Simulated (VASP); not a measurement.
Level of theory: AM05 GGA, VASP's PBE PAW potentials (set 64) (plane waves; VASP).

The input files of a VASP run:

KPOINTS:
```
K-points
0
G
5 5 4
```

**INCAR**
```
# general
SYSTEM =Te
PREC   =Accurate
ENCUT  =520
LREAL  =.False.
LASPH  =.True.

# electronic loop
EDIFF  =1E-6
NELM   =100
ALGO   =Normal
LMAXMIX=4

# smearing
ISMEAR =0
SIGMA  =0.05

# functional
GGA    =AM

# ions
IBRION =2
NSW    =60
ISIF   =3
EDIFFG =-0.02

# output
LWAVE  =.False.
LCHARG =.False.
```

### POSCAR
```
Te
1.0
  2.1872890455  -3.7884954742   0.0000000000
  2.1872890455   3.7884954742   0.0000000000
  0.0000000000   0.0000000000   5.9434892913
Te
3
Cartesian
  0.6048081814   1.0475584206   3.9623281754
  3.1649617283   0.0000000000   0.0000000000
  0.6048081814  -1.0475584206   1.9811611159
```

POTCAR, in this order: Te (PBE.64 set). Program: vasp_std.

Output of the run:

File OSZICAR:
```
       N       E                     dE             d eps       ncg     rms          rms(c)
DAV:   1     0.743989723012E+02    0.74399E+02   -0.65594E+03   442   0.110E+03
DAV:   2    -0.464636756009E+01   -0.79045E+02   -0.76573E+02   600   0.155E+02
DAV:   3    -0.962102502175E+01   -0.49747E+01   -0.49409E+01   552   0.442E+01
DAV:   4    -0.970396575171E+01   -0.82941E-01   -0.82877E-01   545   0.688E+00
DAV:   5    -0.970567149595E+01   -0.17057E-02   -0.17057E-02   522   0.950E-01    0.136E+01
DAV:   6    -0.968836195177E+01    0.17310E-01   -0.15507E-02   482   0.867E-01    0.854E+00
DAV:   7    -0.968355061822E+01    0.48113E-02   -0.32256E-02   462   0.127E+00    0.300E-01
DAV:   8    -0.968313091137E+01    0.41971E-03   -0.52639E-03   442   0.470E-01    0.104E-01
DAV:   9    -0.968316555012E+01   -0.34639E-04   -0.15015E-04   592   0.937E-02    0.773E-02
DAV:  10    -0.968320304970E+01   -0.37500E-04   -0.46609E-05   447   0.482E-02    0.121E-02
DAV:  11    -0.968320235614E+01    0.69356E-06   -0.12567E-05   452   0.244E-02    0.711E-03
DAV:  12    -0.968320264567E+01   -0.28953E-06   -0.12572E-06   281   0.788E-03
   1 F= -.96832026E+01 E0= -.96832026E+01  d E =-.968320E+01
```

**OUTCAR**
```
------------------------ aborting loop because EDIFF is reached ----------------------------------------
  FORCE on cell =-STRESS in cart. coord.  units (eV):
  Direction    XX          YY          ZZ          XY          YZ          ZX
  --------------------------------------------------------------------------------------
  Total        0.0010497      0.0010497      0.0034369      0.0000000      0.0000000      0.0000000
  in kB        0.0170743      0.0170743      0.0559032      0.0000000      0.0000000      0.0000000
  external PRESSURE =       0.0300173 kB  Pullay stress =       0.0000000 kB
  volume of cell :       98.50
      direct lattice vectors                 reciprocal lattice vectors
     2.187289046 -3.788495474  0.000000000     0.228593473 -0.131978513  0.000000000
     2.187289046  3.788495474  0.000000000     0.228593473  0.131978513  0.000000000
     0.000000000  0.000000000  5.943489291     0.000000000  0.000000000  0.168251334
 POSITION                                       TOTAL-FORCE (eV/Angst)
 -----------------------------------------------------------------------------------
      0.60481      1.04756      3.96233        -0.001769     -0.003064      0.000000
      3.16496      0.00000      0.00000         0.003538     -0.000000      0.000000
      0.60481     -1.04756      1.98116        -0.001769      0.003064     -0.000000
 -----------------------------------------------------------------------------------
    total drift:                               -0.000188     -0.000397      0.000014
  FREE ENERGIE OF THE ION-ELECTRON SYSTEM (eV)
  ---------------------------------------------------
  free  energy   TOTEN  =        -9.6832026457 eV

  energy  without entropy=       -9.6832026457  energy(sigma->0) =       -9.68320265

 reached required accuracy - stopping structural energy minimisation
```
(Selected blocks of OUTCAR.)

**OUTCAR**
```
 val. band max:        6.1795077543   @ k =   0.4000   0.2000   0.5000

 cond. band min:       6.6623710684   @ k =   0.0000   0.0000   0.5000


 Fermi energy:         6.4106719800

 k-point     1 :       0.0000    0.0000    0.0000
  band No.  band energies     occupation
      1      -7.5009      2.00000
      2      -4.1484      2.00000
      3      -4.1484      2.00000
      4       3.2793      2.00000
      5       3.6170      2.00000
      6       3.6170      2.00000
      7       4.5729      2.00000
      8       4.5729      2.00000
      9       5.3175      2.00000
     10       7.2888      0.00000
     11       7.2888      0.00000
     12       7.9413      0.00000
     13      11.1926      0.00000

 k-point     2 :       0.2000    0.0000    0.0000
  band No.  band energies     occupation
      1      -7.2087      2.00000
      2      -4.2372      2.00000
      3      -4.0597      2.00000
      4       1.8261      2.00000
      5       2.5811      2.00000
      6       3.0129      2.00000
      7       5.1519      2.00000
      8       5.3393      2.00000
      9       5.4692      2.00000
     10       7.0748      0.00000
     11       7.2365      0.00000
     12       7.7481      0.00000
     13      10.2375      0.00000

 k-point     3 :       0.4000    0.0000    0.0000
  band No.  band energies     occupation
      1      -6.4923      2.00000
      2      -4.7633      2.00000
      3      -3.8885      2.00000
      4       1.2544      2.00000
      5       1.7737      2.00000
      6       2.4600      2.00000
      7       3.1442      2.00000
      8       5.3920      2.00000
      9       5.5232      2.00000
     10       6.9917      0.00000
     11       7.0965      0.00000
     12       9.1276      0.00000
     13       9.6788      0.00000

 k-point     4 :       0.2000    0.2000    0.0000
  band No.  band energies     occupation
      1      -6.6879      2.00000
      2      -4.4305      2.00000
      3      -4.1004      2.00000
...
```

Unless said otherwise, spin-orbit coupling is left out, though it shifts the bands of the heavy elements here.

The compound is Te in the trig structure. It was relaxed first. The start is the result of an earlier pass. The band edges printed are the extremes on the 5×5×4 mesh, which misses the H point (1/3, 1/3, 1/2), near which tellurium's true band edges lie, so the gap read from them is too wide.
